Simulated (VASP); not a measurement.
A convergence study with VASP on NiAl (CsCl type): a few settings are varied, all else stays as given below, so the limit is that of these other settings. The cell's lengths are 1 % over those of the tabulated start and one atom is moved, so it is off equilibrium.

```yaml
crystal:
  lattice:
    - [2.91890, 0.00000, 0.00000]
    - [0.00000, 2.91890, 0.00000]
    - [0.00000, 0.00000, 2.91890]
  atoms:
    - { symbol: Al, position: [0.50000, 0.50000, 0.50000] }
    - { symbol: Ni, position: [0.02076, 0.00000, 0.00000] }
```

Calculation: PBE GGA, VASP's PBE PAW potentials (set 64) (plane waves; VASP). The last row used: 900 eV cut-off, 10×10×10 Γ-centred mesh, first-order Methfessel-Paxton smearing of 0.10 eV, potentials Al Ni_pv.

Energies of different potentials or hybrids have different zeros.

```
setting                          E (eV/atom)  pressure (GPa)  largest force (eV/Å)  plane waves
-------------------------------  -----------  --------------  --------------------  -----------
ENCUT = 300, POTCAR Al Ni            -5.2647           -3.96                 0.312          304
ENCUT = 400, POTCAR Al Ni            -5.2628           -4.20                 0.309          468
ENCUT = 520, POTCAR Al Ni            -5.2624           -3.92                 0.309          691
ENCUT = 700, POTCAR Al Ni            -5.2623           -3.93                 0.309         1064
ENCUT = 900, POTCAR Al Ni            -5.2623           -3.92                 0.309         1568
ENCUT = 300, POTCAR Al_GW Ni         -5.2714           -4.12                 0.310          304
ENCUT = 400, POTCAR Al_GW Ni         -5.2678           -4.32                 0.308          468
ENCUT = 520, POTCAR Al_GW Ni         -5.2673           -4.05                 0.308          691
ENCUT = 700, POTCAR Al_GW Ni         -5.2673           -4.06                 0.308         1064
ENCUT = 900, POTCAR Al_GW Ni         -5.2673           -4.06                 0.308         1568
ENCUT = 300, POTCAR Al_sv_GW Ni      -5.4052          -28.77                 0.319          304
ENCUT = 400, POTCAR Al_sv_GW Ni      -5.2433          -15.15                 0.313          468
ENCUT = 520, POTCAR Al_sv_GW Ni      -5.2678           -4.62                 0.308          691
ENCUT = 700, POTCAR Al_sv_GW Ni      -5.2743           -4.56                 0.307         1064
ENCUT = 900, POTCAR Al_sv_GW Ni      -5.2746           -4.09                 0.307         1568
ENCUT = 300, POTCAR Al Ni_pv         -5.0668          -75.67                 0.312          304
ENCUT = 400, POTCAR Al Ni_pv         -5.2696           -5.09                 0.312          468
ENCUT = 520, POTCAR Al Ni_pv         -5.2680           -5.08                 0.309          691
ENCUT = 700, POTCAR Al Ni_pv         -5.2686           -3.94                 0.310         1064
ENCUT = 900, POTCAR Al Ni_pv         -5.2684           -3.97                 0.309         1568
```

Left out are rungs that failed or repeat a setting and relaxations that didn't move; long series are thinned to 24 rows.

The compound is NiAl in the CsCl type structure. The cell was not relaxed at this level, it is distorted from the ideal structure. The run is not spin-polarised, so no magnetic state was tried. The electron count is odd and the run is not spin-polarised, which forces a metal.
